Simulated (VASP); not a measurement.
# CuPt under strain, part 2 of 4

How does the pressure of CuPt answer to a change of volume? The bands are shown for each cell. All runs use LDA. Left out of this account: 1 further run (fields: a reference on another mesh). The start is a computed cell from the Materials Project.

VASP 6.6.1; LDA; plane waves and PAW (Cu, Pt).

Still holding for the runs below: This run has no spin polarisation. Its electron count is odd, so without a moment it is a metal by construction. Spin-orbit coupling is off here; with elements this heavy it splits and shifts levels by tenths of an eV or more.

So far, pressure (GPa): step 2 (bands, cell as listed) -9.09; step 3 (cell volume +4.0 %) -16.4.

### Step 4. Bands, volume times 1.08

The cell is expanded evenly, with fractional positions held.

Input file INCAR:

```
SYSTEM = CuPt
PREC = Accurate
ENCUT = 400
EDIFF = 1E-06
NELM = 100
ISMEAR = -1
SIGMA = 0.05
LREAL = .FALSE.
ALGO = Normal
GGA = CA
NBANDS = 22
LASPH = .TRUE.
LORBIT = 11
LWAVE = .FALSE.
LCHARG = .FALSE.
KPAR = 2
```

Input file POSCAR:

```
CuPt
1.0
    1.3976970312      2.4208822715      0.0000000000
   -1.3976970312      2.4208822715      0.0000000000
    0.0000000000     -1.6139215143      4.3547495638
Cu Pt
1 1
Direct
    0.0000000000      0.0000000000      0.0000000000
    0.5000000000      0.5000000000      0.5000000000
```

Input file KPOINTS:

```
Automatic mesh
0
Gamma
16 16 16
0 0 0
```

Input file KPOINTS_OPT:

```
Line mode
16
Line-mode
Reciprocal
  0.00000000   0.00000000   0.00000000 GAMMA
  0.00000000   0.50000000   0.00000000 L

  0.00000000   0.50000000   0.00000000 L
 -0.37911770   0.31044115   0.18955885 B1

 -0.31044115   0.31044115   0.50000000 B
  0.00000000   0.00000000   0.50000000 Z

  0.00000000   0.00000000   0.50000000 Z
  0.00000000   0.00000000   0.00000000 GAMMA

  0.00000000   0.00000000   0.00000000 GAMMA
 -0.34477942   0.34477942   0.00000000 X

 -0.34477942   0.31044115   0.34477942 Q
 -0.50000000   0.00000000   0.50000000 F

 -0.50000000   0.00000000   0.50000000 F
 -0.46566173   0.00000000   0.65522058 P1

 -0.46566173   0.00000000   0.65522058 P1
  0.00000000   0.00000000   0.50000000 Z

  0.00000000   0.50000000   0.00000000 L
  0.00000000   0.46566173   0.34477942 P
```

The projector-augmented-wave data sets are Cu and Pt (LDA family, release 64).

Command:

```console
$ mpirun -np 2 vasp_std
```

Output:

```text
[... set-up lines as in an earlier step ...]
 entering main loop
       N       E                     dE             d eps       ncg     rms          rms(c)
DAV:   1     0.997327145013E+02    0.99733E+02   -0.83357E+03 21198   0.108E+03
DAV:   2    -0.855819537493E+01   -0.10829E+03   -0.99163E+02 19692   0.229E+02
DAV:   3    -0.135114436749E+02   -0.49532E+01   -0.47929E+01 21782   0.513E+01
DAV:   4    -0.135949938801E+02   -0.83550E-01   -0.83486E-01 21814   0.566E+00
DAV:   5    -0.135980164120E+02   -0.30225E-02   -0.30224E-02 26494   0.116E+00    0.131E+01
DAV:   6    -0.137966010218E+02   -0.19858E+00   -0.13162E+01 21604   0.102E+02    0.839E+00
DAV:   7    -0.123061118814E+02    0.14905E+01   -0.38350E+00 24890   0.707E+01    0.418E+00
DAV:   8    -0.122856058249E+02    0.20506E-01   -0.15886E-01 23532   0.299E+00    0.209E+00
DAV:   9    -0.122755636464E+02    0.10042E-01   -0.83687E-03 29696   0.255E+00    0.383E-01
DAV:  10    -0.122753801113E+02    0.18354E-03   -0.15096E-03 29624   0.951E-01    0.101E-01
DAV:  11    -0.122752958495E+02    0.84262E-04   -0.19903E-04 28312   0.414E-01    0.602E-03
DAV:  12    -0.122752959017E+02   -0.52175E-07   -0.91996E-06 22584   0.265E-02
   1 F= -.12275296E+02 E0= -.12270546E+02  d E =-.949968E-02
 Start KPOINTS_OPT (optional k-point list driver)
k-point batch [1-144\144]
       N       E                     dE             ncg
DAV:   1     0.378107737478E+05   -0.53571E+05     7240
DAV:   2     0.225848895435E+05   -0.15226E+05     6732
DAV:   3     0.218128814374E+05   -0.77201E+03     7606
DAV:   4     0.217993843490E+05   -0.13497E+02     7634
DAV:   5     0.217988955391E+05   -0.48881E+00     9024
DAV:   6     0.217988839435E+05   -0.11596E-01     8162
DAV:   7     0.217988836982E+05   -0.24531E-03     8138
DAV:   8     0.217988836948E+05   -0.33398E-05     5242
DAV:   9     0.217988836943E+05   -0.46500E-06     5238
```

Elapsed: 1.8 min, on 2 MPI ranks of Intel Xeon Platinum 8488C (Sapphire Rapids), shared host; peak memory 0.7 GiB; 3.6 min of CPU time.

Parts of OUTCAR (step 4):

```text
  LATTYP: Found a trigonal (rhomboedric) cell.
 ALAT       =     4.6441992225
 COS(alpha) =     0.8188516435

The static configuration has the point symmetry D_3d.

 Found    417 irreducible k-points:

   ENCUT  =  400.0 eV  29.40 Ry    5.42 a.u.   4.56  4.56  7.57*2*pi/ulx,y,z

   NELECT =      21.0000    total number of electrons

 E-fermi :   7.8458

 k-point     1 :       0.0000    0.0000    0.0000
  band No.  band energies     occupation
    ...
      7       5.5532      2.00000
      8       6.3026      2.00000
      9       6.3026      2.00000
     10       7.5719      1.99168
     11       7.5719      1.99168
     12       8.0812      0.01790
     13      13.2867      0.00000
     14      23.3226      0.00000
     15      25.6497      0.00000
     16      25.6497      0.00000
    ...

 k-point     2 :       0.0625    0.0000    0.0000
  band No.  band energies     occupation
    ...
      7       5.5744      2.00000
      8       6.2638      2.00000
      9       6.3167      2.00000
     10       6.9070      2.00000
     11       7.5360      1.99594
     12       8.8489      0.00000
     13      13.3267      0.00000
     14      23.4615      0.00000
     15      24.7847      0.00000
     16      25.4447      0.00000
    ...

  Total       -4.0243834     -4.0243834     -3.8360068      0.0000000     -0.0000000      0.0000000
  in kB     -218.7912935   -218.7912934   -208.5499344      0.0000000     -0.0000000      0.0000000
  external PRESSURE =    -215.3775071 kB  Pullay stress =       0.0000000 kB

  energy-cutoff  :      400.00
  volume of cell :       29.47
      direct lattice vectors                 reciprocal lattice vectors
     1.397697031  2.420882272  0.000000000     0.357731317  0.206536272  0.076544777
    -1.397697031  2.420882272  0.000000000    -0.357731317  0.206536272  0.076544777
     0.000000000 -1.613921514  4.354749564     0.000000000  0.000000000  0.229634330

 POSITION                                       TOTAL-FORCE (eV/Angst)
 -----------------------------------------------------------------------------------
      0.00000      0.00000      0.00000        -0.000000     -0.000000      0.000000
      0.00000      1.61392      2.17737         0.000000      0.000000      0.000000
 -----------------------------------------------------------------------------------
    total drift:                                0.000000     -0.000000     -0.000000

  FREE ENERGIE OF THE ION-ELECTRON SYSTEM (eV)
  ---------------------------------------------------
  free  energy   TOTEN  =       -12.2752959017 eV

  energy  without entropy=      -12.2657962193  energy(sigma->0) =      -12.27054606

 total charge
# of ion       s       p       d       tot
------------------------------------------
    1        0.380   0.304   9.201   9.886
    2        0.644   0.525   8.032   9.201
--------------------------------------------------
tot          1.024   0.829  17.234  19.087

[... 3 parts as in an earlier step ...]

[... 7 further parts left out ...]
```

This step gave:

| Property | Result |
| --- | --- |
| free energy (TOTEN) | -12.28 eV |
| energy at zero smearing | -12.27 eV |
| Fermi energy | 7.846 eV |
| pressure | -21.54 GPa |

The electronic bands at the labelled points (eV, zero at the Fermi level; # counts the bands kept):

```
          point     #7     #8     #9    #10    #11    #12    #13    #14
              Γ  -2.29  -1.54  -1.54  -0.27  -0.27   0.24   5.44  15.48
0.53 of the way  -2.21  -1.91  -1.54  -1.03  -0.79   3.77   7.00   9.69
              L  -1.89  -1.63  -1.26   0.46   0.96   3.21   6.23   8.24
0.53 of the way  -1.67  -1.47  -0.99  -0.91   2.72   3.26   7.59   8.57
             B1  -1.66  -1.56  -1.07  -0.46   3.75   4.12   5.48   5.54
      jump to B  -1.66  -1.56  -1.07  -0.46   3.75   4.12   5.48   5.54
0.53 of the way  -1.83  -1.64  -1.58  -1.25  -0.44   0.00  11.14  11.71
              Z  -2.15  -2.15  -1.70  -1.70  -0.87  -0.87  12.17  14.96
0.47 of the way  -2.30  -1.84  -1.65  -1.65  -0.57  -0.57   8.67  15.69
              Γ  -2.29  -1.54  -1.54  -0.27  -0.27   0.24   5.44  15.48
0.47 of the way  -1.99  -1.82  -1.82  -0.80  -0.48   4.98   5.89  10.81
              X  -1.69  -1.48  -1.12  -0.54   3.83   3.90   5.22   7.13
      jump to Q  -1.69  -1.48  -1.12  -0.54   3.83   3.90   5.22   7.13
0.47 of the way  -1.51  -1.02  -1.00  -0.26   1.79   4.22   4.62   7.26
              F  -0.97  -0.39  -0.29  -0.14   0.48   2.01   4.73   7.86
0.53 of the way  -1.24  -0.59  -0.46   0.42   0.46   1.77   4.71   8.29
             P1  -1.28  -0.88  -0.62   0.41   0.88   1.53   4.65   9.20
0.53 of the way  -2.13  -1.87  -1.80  -1.26  -0.72  -0.13  11.16  13.79
              Z  -2.15  -2.15  -1.70  -1.70  -0.87  -0.87  12.17  14.96
      jump to L  -1.89  -1.63  -1.26   0.46   0.96   3.21   6.23   8.24
0.47 of the way  -1.92  -1.27  -1.17   0.45   0.96   2.84   5.22   9.43
              P  -1.28  -0.88  -0.62   0.41   0.88   1.53   4.65   9.20
```

Of the projections kept (Cu, Pt), the largest for each band there; the rest of the weight can lie on other orbitals:

| point | #7 | #8 | #9 | #10 | #11 | #12 | #13 | #14 |
| --- | --- | --- | --- | --- | --- | --- | --- | --- |
| Γ | Cu 0.82 | Cu 0.78 | Cu 0.78 | Pt 0.72 | Pt 0.72 | Pt 0.61 | Pt 0.59 | Cu 1.00 |
| L | Cu 0.99 | Pt 0.98 | Cu 1.00 | Pt 1.00 | Cu 0.69 | Pt 0.81 | Pt 0.54 | Pt 0.72 |
| B1 | Cu 0.80 | Cu 0.68 | Cu 0.83 | Pt 0.56 | Cu 0.67 | Pt 0.69 | Cu 0.58 | Pt 0.80 |
| B | Cu 0.80 | Cu 0.68 | Cu 0.83 | Pt 0.56 | Cu 0.67 | Pt 0.69 | Cu 0.58 | Pt 0.80 |
| Z | Cu 1.00 | Cu 1.00 | Cu 1.00 | Cu 1.00 | Pt 1.00 | Pt 1.00 | Pt 0.53 | Pt 0.57 |
| Γ | Cu 0.82 | Cu 0.78 | Cu 0.78 | Pt 0.72 | Pt 0.72 | Pt 0.61 | Pt 0.59 | Cu 1.00 |

 The pressure is -21.54 GPa.

For the pressure, step 2 gave -9.09 GPa; this run, with cell volume +8.0 %, gives -21.5 GPa.

### Step 5. Bands, sheared, principal strains -3.7, -0.3, +4.2 %

The cell is sheared at fixed volume, which lowers its symmetry.

INCAR is that of step 4.

Input file POSCAR:

```
CuPt
1.0
    1.4622910000      2.3446650000      0.0309260000
   -1.3243050000      2.2649990000     -0.0074480000
    0.0137850000     -1.5154370000      4.2452980000
Cu Pt
1 1
Direct
    0.0000000000      0.0000000000      0.0000000000
    0.5000000000      0.5000000000      0.5000000000
```

KPOINTS is that of step 4.

Input file KPOINTS_OPT:

```
Line mode
16
Line-mode
Reciprocal
  0.00000000   0.00000000  -0.50000000 X
  0.00000000   0.00000000   0.00000000 GAMMA

  0.00000000   0.00000000   0.00000000 GAMMA
  0.50000000   0.00000000   0.00000000 Y

  0.50000000   0.00000000  -0.50000000 L
  0.00000000   0.00000000   0.00000000 GAMMA

  0.00000000   0.00000000   0.00000000 GAMMA
 -0.50000000  -0.50000000   0.50000000 Z

 -0.50000000  -0.50000000   0.00000000 N
  0.00000000   0.00000000   0.00000000 GAMMA

  0.00000000   0.00000000   0.00000000 GAMMA
  0.00000000  -0.50000000   0.50000000 M

  0.00000000  -0.50000000   0.00000000 R
  0.00000000   0.00000000   0.00000000 GAMMA
```

Command:

```console
$ mpirun -np 2 vasp_std
```

Output:

```text
[... set-up lines as in an earlier step ...]
 entering main loop
       N       E                     dE             d eps       ncg     rms          rms(c)
DAV:   1     0.983058313440E+02    0.98306E+02   -0.83957E+03105838   0.111E+03
DAV:   2    -0.886291736757E+01   -0.10717E+03   -0.98329E+02 97032   0.231E+02
DAV:   3    -0.136931361833E+02   -0.48302E+01   -0.46913E+01107558   0.515E+01
DAV:   4    -0.137720523307E+02   -0.78916E-01   -0.78861E-01108026   0.554E+00
DAV:   5    -0.137747793785E+02   -0.27270E-02   -0.27269E-02130108   0.111E+00    0.152E+01
DAV:   6    -0.138075114610E+02   -0.32732E-01   -0.11934E+01106876   0.100E+02    0.834E+00
DAV:   7    -0.124924164705E+02    0.13151E+01   -0.39021E+00123552   0.754E+01    0.538E+00
DAV:   8    -0.124494347940E+02    0.42982E-01   -0.16724E-01136958   0.570E+00    0.232E+00
DAV:   9    -0.124387783807E+02    0.10656E-01   -0.10215E-02150172   0.286E+00    0.412E-01
DAV:  10    -0.124385199680E+02    0.25841E-03   -0.15454E-03146500   0.996E-01    0.120E-01
DAV:  11    -0.124384431433E+02    0.76825E-04   -0.16820E-04140544   0.391E-01    0.719E-03
DAV:  12    -0.124384433631E+02   -0.21983E-06   -0.74238E-06141332   0.285E-02
   1 F= -.12438443E+02 E0= -.12433950E+02  d E =-.898735E-02
 Start KPOINTS_OPT (optional k-point list driver)
k-point batch [1-112\112]
       N       E                     dE             ncg
DAV:   1     0.721396263433E+05   -0.17573E+05     5800
DAV:   2     0.602706365575E+05   -0.11869E+05     5204
DAV:   3     0.596468077238E+05   -0.62383E+03     6192
DAV:   4     0.596363809706E+05   -0.10427E+02     5968
DAV:   5     0.596360228720E+05   -0.35810E+00     7084
DAV:   6     0.596360122304E+05   -0.10642E-01     6476
DAV:   7     0.596360119736E+05   -0.25685E-03     6496
DAV:   8     0.596360119705E+05   -0.30344E-05     4284
DAV:   9     0.596360119702E+05   -0.33830E-06     4240
```

Elapsed: 6.2 min, on 2 MPI ranks; peak memory 2.5 GiB.

OUTCAR, selected parts (step 5):

```text
   k-points           NKPTS =   2052   k-points in BZ     NKDIM =   2052   number of bands    NBANDS=     22

   ENCUT  =  400.0 eV  29.40 Ry    5.42 a.u.   4.51  4.28  7.35*2*pi/ulx,y,z

   NELECT =      21.0000    total number of electrons

 E-fermi :   9.0488

 k-point     1 :       0.0000    0.0000    0.0000
  band No.  band energies     occupation
    ...
      8       7.1445      2.00000
      9       7.5367      2.00000
     10       8.7018      1.99807
     11       8.8326      1.97385
     12       9.0141      1.33371
     13      14.9468      0.00000
     14      24.2292      0.00000
     15      26.3902      0.00000
     16      28.0892      0.00000
     17      28.7717      0.00000
    ...

  Total       -2.1315154     -0.5716196     -1.6517215     -1.0480163      0.0510539     -0.0854947
  in kB     -125.1534756    -33.5630609    -96.9820271    -61.5350359      2.9976662     -5.0198812
  external PRESSURE =     -85.2328545 kB  Pullay stress =       0.0000000 kB

 POSITION                                       TOTAL-FORCE (eV/Angst)
 -----------------------------------------------------------------------------------
      0.00000      0.00000      0.00000        -0.000000      0.000000      0.000000
      0.07589      1.54711      2.13439         0.000000     -0.000000      0.000000
 -----------------------------------------------------------------------------------
    total drift:                                0.000000     -0.000000     -0.000000

  FREE ENERGIE OF THE ION-ELECTRON SYSTEM (eV)
  ---------------------------------------------------
  free  energy   TOTEN  =       -12.4384433631 eV

  energy  without entropy=      -12.4294560136  energy(sigma->0) =      -12.43394969

[... 1 part as in an earlier step ...]

[... 14 further parts left out ...]
```

The path and its labels are those of the sheared lattice, so a letter need not mean the same point as in the unstrained cell.

This step gave:

```
irreducible k-points    : 2052
symmetry operations     : 2
free energy (TOTEN)     : -12.44 eV
energy at zero smearing : -12.43 eV
Fermi energy            : 9.049 eV
pressure                : -8.523 GPa
```

The electronic bands at the labelled points (eV, zero at the Fermi level; # counts the bands kept):

```
          point     #8     #9    #10    #11    #12    #13
              X  -2.21  -1.96  -1.85  -1.17  -0.76  12.50
0.47 of the way  -2.14  -1.99  -1.68  -0.73  -0.49   9.12
              Γ  -1.91  -1.51  -0.35  -0.22  -0.03   5.90
0.47 of the way  -2.08  -1.84  -1.09  -0.63   3.56   6.70
              Y  -1.43  -1.42   0.43   0.53   3.07   6.31
      jump to L  -0.84  -0.32  -0.17   0.46   1.19   4.75
0.47 of the way  -1.83  -1.46  -1.07  -0.28   2.21   8.50
              Γ  -1.91  -1.51  -0.35  -0.22  -0.03   5.90
0.53 of the way  -2.25  -1.77  -1.29  -0.98   4.06   7.52
              Z  -2.06  -1.39   0.56   1.32   3.78   6.72
      jump to N  -0.50  -0.34  -0.17   0.67   2.32   5.65
0.47 of the way  -2.07  -1.54  -1.49  -0.44   2.66   8.62
              Γ  -1.91  -1.51  -0.35  -0.22  -0.03   5.90
0.53 of the way  -2.03  -1.48  -1.46  -0.39   2.66   8.48
              M  -0.48  -0.47  -0.21   0.61   2.29   5.45
      jump to R  -1.97  -1.41   0.47   1.23   3.72   6.47
0.47 of the way  -2.19  -1.76  -1.25  -0.94   3.90   7.57
              Γ  -1.91  -1.51  -0.35  -0.22  -0.03   5.90
```

Of the projections kept (Cu, Pt), the largest for each band there; the rest of the weight can lie on other orbitals:

```csv
point,#8,#9,#10,#11,#12,#13
X,Cu 1.00,Cu 1.00,Cu 1.00,Pt 0.99,Pt 1.00,Pt 0.51
Γ,Cu 0.81,Cu 0.71,Pt 0.68,Pt 0.76,Pt 0.61,Pt 0.59
Y,Cu 1.00,Pt 0.99,Pt 1.00,Cu 0.73,Pt 0.84,Pt 0.54
L,Pt 0.58,Pt 0.63,Pt 0.55,Pt 0.98,Pt 0.65,Pt 0.67
Γ,Cu 0.81,Cu 0.71,Pt 0.68,Pt 0.76,Pt 0.61,Pt 0.59
Z,Pt 0.98,Cu 1.00,Pt 1.00,Cu 0.63,Pt 0.75,Pt 0.54
```

 The pressure is -8.52 GPa, and the symmetry operations fall from 12 to 2.

(Part 2 of 4 ends here.)

[Lines on the potential files, build, host, timing and source positions are cut from VASP's logs without a mark.]

[Logs are printed without paths, hosts, clocks, repeated set-up lines and the standing remarks that a program may print on its own settings, such as how far it seeks lower states.]

[Hosts, paths, dates, database ids (printed as entryN), source tags and the programs' standing remarks are cut or masked in the printed files.]

[A measured line is paired with the nearest computed mode of its activity, which favours agreement.]

[In band tables of VASP the shares of atoms and orbitals are scaled to a sum of 1 inside the atoms' spheres.]
